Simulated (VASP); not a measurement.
A convergence study with VASP on Ni₃Fe (space group no. 221 when undisturbed): a few settings are varied, all else stays as given below, so the limit is that of these other settings. One atom is moved off its site, so that forces are finite.

```yaml
crystal:
  lattice:
    - [3.53935, 0.00000, 0.00000]
    - [0.00000, 3.53935, 0.00000]
    - [0.00000, 0.00000, 3.53935]
  atoms:
    - { symbol: Fe, position: [0.00000, 0.00000, 0.01413], spin: 3.0 }
    - { symbol: Ni, position: [0.00000, 0.50000, 0.50000], spin: 0.5 }
    - { symbol: Ni, position: [0.50000, 0.00000, 0.50000], spin: 0.5 }
    - { symbol: Ni, position: [0.50000, 0.50000, 0.00000], spin: 0.5 }
```

Method: PBE GGA, VASP's PBE PAW potentials (set 64) (plane waves; VASP). The last row used: 300 eV cut-off, 9×9×9 Γ-centred mesh, Gaussian smearing of 0.10 eV, potentials Fe Ni.

| setting | E (eV/atom) | pressure (GPa) | largest force (eV/Å) | moment (μB) | irreducible k-points |
|---|---|---|---|---|---|
| EDIFF = 1E-01 | -6.2550 | 7.56 | 0.369 | 4.789 | 75 |
| EDIFF = 1E-02 | -6.2559 | -2.02 | 0.376 | 4.790 | 75 |
| EDIFF = 1E-03 | -6.2550 | 1.50 | 0.370 | 4.739 | 75 |
| EDIFF = 1E-04 | -6.2550 | 0.11 | 0.368 | 4.734 | 75 |
| EDIFF = 1E-05 | -6.2550 | 0.53 | 0.368 | 4.736 | 75 |
| EDIFF = 1E-06 | -6.2550 | 0.41 | 0.368 | 4.737 | 75 |
| EDIFF = 1E-07 | -6.2550 | 0.39 | 0.368 | 4.737 | 75 |
| EDIFF = 1E-08 | -6.2550 | 0.40 | 0.368 | 4.737 | 75 |
| EDIFF = 1E-10 | -6.2550 | 0.40 | 0.368 | 4.737 | 75 |

The pressure needs a tighter threshold than the energy: from 1E-03 on the energy no longer changes in the digits shown, while the pressure settles near 0.40 GPa only from 1E-06 on. At looser thresholds the pressure scatters in both directions, depending on where the self-consistency cycle stopped.

Left out are rungs that failed or repeat a setting and relaxations that didn't move; long series are thinned to 24 rows.

The structure is a typed Ni3Fe crystal (space group no. 221). The cell was not relaxed at this level, it is distorted from the ideal structure. The spin order is the one that the start imposed; others were not tried in this run.
